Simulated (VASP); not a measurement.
OSZICAR of a VASP run on TiN:

### OSZICAR
```
...
RMM:   4    -0.152261936277E+03   -0.36909E-03   -0.45656E-03   272   0.191E-01    0.639E-02
RMM:   5    -0.152261987054E+03   -0.50777E-04   -0.10894E-03   258   0.901E-02    0.479E-02
RMM:   6    -0.152262035363E+03   -0.48309E-04   -0.68322E-04   239   0.593E-02    0.309E-02
RMM:   7    -0.152262060124E+03   -0.24762E-04   -0.33050E-04   208   0.442E-02    0.207E-02
RMM:   8    -0.152262077253E+03   -0.17128E-04   -0.23985E-04   223   0.405E-02    0.453E-03
RMM:   9    -0.152262089957E+03   -0.12705E-04   -0.15433E-04   186   0.321E-02    0.387E-03
RMM:  10    -0.152262097657E+03   -0.77002E-05   -0.10189E-04   169   0.275E-02    0.301E-03
RMM:  11    -0.152262103359E+03   -0.57016E-05   -0.83992E-05   163   0.263E-02
     42 T=   592. E= -.15066735E+03 F= -.15226210E+03 E0= -.15220472E+03  EK= 0.11480E+01 SP= 0.45E+00 SK= 0.12E-03
       N       E                     dE             d eps       ncg     rms          rms(c)
DAV:   1    -0.152338226785E+03   -0.76129E-01   -0.29716E-01   244   0.833E+00    0.210E-01
RMM:   2    -0.152344893247E+03   -0.66665E-02   -0.72046E-02   192   0.125E+00    0.780E-02
RMM:   3    -0.152346403478E+03   -0.15102E-02   -0.16851E-02   244   0.439E-01    0.808E-02
RMM:   4    -0.152346765020E+03   -0.36154E-03   -0.47032E-03   277   0.190E-01    0.687E-02
RMM:   5    -0.152346813156E+03   -0.48136E-04   -0.11830E-03   267   0.909E-02    0.534E-02
RMM:   6    -0.152346859359E+03   -0.46203E-04   -0.69689E-04   249   0.611E-02    0.329E-02
RMM:   7    -0.152346882348E+03   -0.22989E-04   -0.30850E-04   240   0.453E-02    0.216E-02
RMM:   8    -0.152346898342E+03   -0.15995E-04   -0.21263E-04   222   0.381E-02    0.503E-03
RMM:   9    -0.152346908942E+03   -0.10600E-04   -0.13270E-04   185   0.317E-02    0.324E-03
RMM:  10    -0.152346915061E+03   -0.61191E-05   -0.84783E-05   189   0.284E-02
     43 T=   637. E= -.15066797E+03 F= -.15234692E+03 E0= -.15229139E+03  EK= 0.12343E+01 SP= 0.44E+00 SK= 0.78E-03
       N       E                     dE             d eps       ncg     rms          rms(c)
DAV:   1    -0.152487020015E+03   -0.14011E+00   -0.33177E-01   251   0.843E+00    0.220E-01
RMM:   2    -0.152494175069E+03   -0.71551E-02   -0.76283E-02   190   0.130E+00    0.704E-02
RMM:   3    -0.152495809317E+03   -0.16342E-02   -0.17799E-02   251   0.459E-01    0.816E-02
RMM:   4    -0.152496174996E+03   -0.36568E-03   -0.47437E-03   277   0.189E-01    0.696E-02
RMM:   5    -0.152496242524E+03   -0.67528E-04   -0.12862E-03   268   0.924E-02    0.562E-02
RMM:   6    -0.152496294768E+03   -0.52244E-04   -0.75334E-04   257   0.653E-02    0.347E-02
RMM:   7    -0.152496322576E+03   -0.27808E-04   -0.36744E-04   244   0.494E-02    0.209E-02
RMM:   8    -0.152496341140E+03   -0.18563E-04   -0.23851E-04   230   0.414E-02    0.435E-03
RMM:   9    -0.152496353720E+03   -0.12581E-04   -0.15601E-04   207   0.351E-02    0.401E-03
RMM:  10    -0.152496360053E+03   -0.63327E-05   -0.85564E-05   180   0.295E-02
     44 T=   715. E= -.15066989E+03 F= -.15249636E+03 E0= -.15244645E+03  EK= 0.13859E+01 SP= 0.44E+00 SK= 0.15E-02
       N       E                     dE             d eps       ncg     rms          rms(c)
DAV:   1    -0.152672807938E+03   -0.17645E+00   -0.27453E-01   244   0.859E+00    0.235E-01
RMM:   2    -0.152680546600E+03   -0.77387E-02   -0.81599E-02   186   0.130E+00    0.713E-02
RMM:   3    -0.152682464649E+03   -0.19180E-02   -0.21082E-02   245   0.446E-01    0.930E-02
RMM:   4    -0.152682836205E+03   -0.37156E-03   -0.49894E-03   275   0.185E-01    0.733E-02
RMM:   5    -0.152682882928E+03   -0.46723E-04   -0.11869E-03   268   0.904E-02    0.552E-02
RMM:   6    -0.152682934284E+03   -0.51356E-04   -0.68589E-04   249   0.602E-02    0.403E-02
RMM:   7    -0.152682956967E+03   -0.22683E-04   -0.31438E-04   228   0.452E-02    0.271E-02
RMM:   8    -0.152682973018E+03   -0.16051E-04   -0.23171E-04   217   0.405E-02    0.718E-03
RMM:   9    -0.152682983809E+03   -0.10791E-04   -0.13586E-04   185   0.312E-02    0.399E-03
RMM:  10    -0.152682991928E+03   -0.81191E-05   -0.10735E-04   183   0.285E-02    0.418E-03
RMM:  11    -0.152682994691E+03   -0.27632E-05   -0.55287E-05   151   0.256E-02
     45 T=   812. E= -.15067268E+03 F= -.15268299E+03 E0= -.15264016E+03  EK= 0.15753E+01 SP= 0.43E+00 SK= 0.18E-02
       N       E                     dE             d eps       ncg     rms          rms(c)
DAV:   1    -0.152856327596E+03   -0.17334E+00   -0.29598E-01   252   0.888E+00    0.265E-01
RMM:   2    -0.152864565789E+03   -0.82382E-02   -0.87671E-02   185   0.136E+00    0.732E-02
RMM:   3    -0.152866491323E+03   -0.19255E-02   -0.21485E-02   225   0.470E-01    0.988E-02
RMM:   4    -0.152866915750E+03   -0.42443E-03   -0.59659E-03   262   0.208E-01    0.795E-02
RMM:   5    -0.152866973594E+03   -0.57844E-04   -0.14490E-03   262   0.983E-02    0.616E-02
RMM:   6    -0.152867030370E+03   -0.56776E-04   -0.76115E-04   236   0.590E-02    0.466E-02
RMM:   7    -0.152867055823E+03   -0.25453E-04   -0.34953E-04   209   0.432E-02    0.333E-02
RMM:   8    -0.152867075962E+03   -0.20139E-04   -0.28077E-04   206   0.398E-02    0.731E-03
RMM:   9    -0.152867089199E+03   -0.13236E-04   -0.16773E-04   182   0.308E-02    0.470E-03
RMM:  10    -0.152867097024E+03   -0.78254E-05   -0.10274E-04   154   0.252E-02    0.381E-03
RMM:  11    -0.152867101722E+03   -0.46979E-05   -0.73083E-05   144   0.241E-02
     46 T=   909. E= -.15067594E+03 F= -.15286710E+03 E0= -.15283076E+03  EK= 0.17623E+01 SP= 0.43E+00 SK= 0.13E-02
       N       E                     dE             d eps       ncg     rms          rms(c)
DAV:   1    -0.152994140919E+03   -0.12704E+00   -0.25784E-01   259   0.926E+00    0.285E-01
RMM:   2    -0.153001962082E+03   -0.78212E-02   -0.84129E-02   186   0.134E+00    0.832E-02
RMM:   3    -0.153003537930E+03   -0.15758E-02   -0.17557E-02   228   0.450E-01    0.989E-02
RMM:   4    -0.153003894854E+03   -0.35692E-03   -0.49560E-03   273   0.197E-01    0.847E-02
RMM:   5    -0.153003938771E+03   -0.43917E-04   -0.12737E-03   262   0.921E-02    0.638E-02
RMM:   6    -0.153003990320E+03   -0.51549E-04   -0.67967E-04   238   0.563E-02    0.488E-02
RMM:   7    -0.153004014406E+03   -0.24086E-04   -0.30808E-04   206   0.404E-02    0.387E-02
RMM:   8    -0.153004031868E+03   -0.17462E-04   -0.22849E-04   196   0.374E-02    0.112E-02
RMM:   9    -0.153004042903E+03   -0.11035E-04   -0.14892E-04   180   0.296E-02    0.484E-03
RMM:  10    -0.153004050816E+03   -0.79124E-05   -0.10119E-04   163   0.250E-02    0.395E-03
RMM:  11    -0.153004055324E+03   -0.45081E-05   -0.66857E-05   148   0.233E-02
     47 T=   981. E= -.15067888E+03 F= -.15300406E+03 E0= -.15297252E+03  EK= 0.19012E+01 SP= 0.42E+00 SK= 0.46E-03
       N       E                     dE             d eps       ncg     rms          rms(c)
DAV:   1    -0.153043520872E+03   -0.39470E-01   -0.29598E-01   260   0.942E+00    0.309E-01
RMM:   2    -0.153052554191E+03   -0.90333E-02   -0.96837E-02   185   0.147E+00    0.964E-02
RMM:   3    -0.153054409580E+03   -0.18554E-02   -0.20600E-02   235   0.491E-01    0.107E-01
RMM:   4    -0.153054750921E+03   -0.34134E-03   -0.49284E-03   278   0.198E-01    0.909E-02
RMM:   5    -0.153054806545E+03   -0.55623E-04   -0.13286E-03   262   0.930E-02    0.671E-02
RMM:   6    -0.153054856806E+03   -0.50261E-04   -0.66400E-04   253   0.580E-02    0.534E-02
RMM:   7    -0.153054881715E+03   -0.24909E-04   -0.32434E-04   225   0.429E-02    0.378E-02
RMM:   8    -0.153054896816E+03   -0.15101E-04   -0.20690E-04   222   0.381E-02    0.109E-02
RMM:   9    -0.153054907575E+03   -0.10759E-04   -0.12864E-04   180   0.295E-02    0.456E-03
RMM:  10    -0.153054915298E+03   -0.77226E-05   -0.95909E-05   179   0.267E-02
     48 T=  1007. E= -.15068051E+03 F= -.15305492E+03 E0= -.15302668E+03  EK= 0.19526E+01 SP= 0.42E+00 SK= 0.62E-05
       N       E                     dE             d eps       ncg     rms          rms(c)
DAV:   1    -0.152989150484E+03    0.65757E-01   -0.32871E-01   252   0.937E+00    0.313E-01
RMM:   2    -0.152998362166E+03   -0.92117E-02   -0.98001E-02   184   0.150E+00    0.983E-02
RMM:   3    -0.153000217673E+03   -0.18555E-02   -0.20602E-02   233   0.509E-01    0.999E-02
RMM:   4    -0.153000640248E+03   -0.42257E-03   -0.53885E-03   280   0.219E-01    0.902E-02
RMM:   5    -0.153000705899E+03   -0.65651E-04   -0.12546E-03   263   0.942E-02    0.681E-02
RMM:   6    -0.153000762361E+03   -0.56462E-04   -0.70896E-04   250   0.606E-02    0.542E-02
RMM:   7    -0.153000785301E+03   -0.22940E-04   -0.31846E-04   230   0.451E-02    0.363E-02
RMM:   8    -0.153000806567E+03   -0.21266E-04   -0.26773E-04   229   0.416E-02    0.649E-03
RMM:   9    -0.153000818250E+03   -0.11683E-04   -0.14820E-04   175   0.315E-02    0.565E-03
RMM:  10    -0.153000826499E+03   -0.82492E-05   -0.10692E-04   186   0.280E-02    0.372E-03
RMM:  11    -0.153000830731E+03   -0.42320E-05   -0.68536E-05   161   0.253E-02
     49 T=   979. E= -.15068002E+03 F= -.15300083E+03 E0= -.15297520E+03  EK= 0.18977E+01 SP= 0.42E+00 SK= 0.27E-03
       N       E                     dE             d eps       ncg     rms          rms(c)
DAV:   1    -0.152840735538E+03    0.16009E+00   -0.34123E-01   244   0.906E+00    0.313E-01
RMM:   2    -0.152851595939E+03   -0.10860E-01   -0.11378E-01   185   0.155E+00    0.114E-01
RMM:   3    -0.152853473116E+03   -0.18772E-02   -0.21805E-02   229   0.516E-01    0.104E-01
RMM:   4    -0.152853965244E+03   -0.49213E-03   -0.59781E-03   276   0.229E-01    0.972E-02
RMM:   5    -0.152854048091E+03   -0.82847E-04   -0.14820E-03   266   0.101E-01    0.703E-02
RMM:   6    -0.152854124282E+03   -0.76192E-04   -0.91814E-04   255   0.623E-02    0.533E-02
RMM:   7    -0.152854151078E+03   -0.26795E-04   -0.37195E-04   225   0.461E-02    0.296E-02
RMM:   8    -0.152854176747E+03   -0.25669E-04   -0.31746E-04   227   0.412E-02    0.677E-03
RMM:   9    -0.152854189699E+03   -0.12952E-04   -0.16151E-04   176   0.310E-02    0.563E-03
RMM:  10    -0.152854199946E+03   -0.10247E-04   -0.12853E-04   180   0.280E-02    0.444E-03
RMM:  11    -0.152854204096E+03   -0.41504E-05   -0.73575E-05   146   0.255E-02
     50 T=   902. E= -.15067735E+03 F= -.15285420E+03 E0= -.15283093E+03  EK= 0.17497E+01 SP= 0.43E+00 SK= 0.93E-03
```

Problem. Which electronic solver shows in the log?

Solution. Each MD step shown in full opens with one blocked Davidson iteration (DAV) and goes on with RMM-DIIS (RMM). The INCAR had ALGO = Fast.

Problem. Can the final energy be trusted as converged?

Solution. Only electronically: the last step's loop met EDIFF before it ran out of iterations. The energy is one snapshot of molecular dynamics with the thermostat at 800 K, in a 16-atom cell at the Γ point alone. That mesh is too coarse for a metal, so this is no converged energy of TiN. The settings were EDIFF = 1E-5, NELM = 100 (PBE GGA, plane waves, VASP's PBE PAW potentials (set 64)).

The cell is a supercell, built from TiN (rock salt). Its lattice is the typed one, not relaxed at this level.
